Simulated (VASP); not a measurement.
```xyz
4
Lattice="3.4637 0.0000 0.0000 0.0000 3.4637 0.0000 0.0000 0.0000 3.4637" Properties=species:S:1:pos:R:3 pbc="T T T"
Si    -0.0085    -0.0611     0.0011
Ni    -0.0007     1.7959     1.7163
Ni     1.7384    -0.0478     1.7327
Ni     1.7346     1.7767     0.0135
```

These are PBE GGA, VASP's PBE PAW potentials (set 64) (plane waves; VASP) values and carry that method's errors. Run with 300 eV cut-off, 7×7×7 Γ-centred mesh, first-order Methfessel-Paxton smearing of 0.20 eV, potentials Si Ni.

At this cut-off the stress carries a Pulay error, which pulls relaxed volumes low.

### Question
Which forces act on the atoms, in eV/Å?

### Answer

| atom | Fx | Fy | Fz |
|---|---|---|---|
| Si1 | 0.091 | 0.814 | -0.076 |
| Ni2 | 0.089 | -1.272 | 0.271 |
| Ni3 | -0.109 | 1.537 | 0.111 |
| Ni4 | -0.071 | -1.080 | -0.306 |

### Question
Give the stress tensor in GPa (positive for a compressed cell).

### Answer

```
10.08   0.00   0.01
 0.00   9.93  -0.02
 0.01  -0.02   9.90
```
The pressure is its mean diagonal, 9.97 GPa.

The structure comes from a computed database's SiNi3 entry; how it stands against other phases isn't given here. The cell was not relaxed at this level, atoms are displaced from their ideal sites. The run is not spin-polarised, so no magnetic state was tried.
